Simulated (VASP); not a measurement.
Energy against volume of Mg$_{2}$Si (antifluorite). These are rev-vdW-DF2, VASP's PBE PAW potentials (set 64) (plane waves; VASP) values and carry that method's errors. Settings: 520 eV cut-off, 6×6×6 Γ-centred mesh, Gaussian smearing of 0.050 eV, potentials Mg Si.

| V (Å³/atom) | E (eV/atom) |
|---|---|
| 20.581 | -1.80912 |
| 21.218 | -1.81247 |
| 21.854 | -1.80919 |
| 22.491 | -1.80021 |

Task: Fit these four points and predict the energy of the run at 19.945 Å³/atom.

Result: A cubic in V^(−2/3), the third-order Birch-Murnaghan form, passes through the four points with V0 = 21.20 Å³/atom and B0 = 56 GPa, and gives -1.7980 eV/atom there. The run gave -1.7980 eV/atom, +0.0 meV/atom from the fit; all five points give B0 = 56 GPa.

The compound is Mg2Si in the antifluorite structure. It was relaxed first.
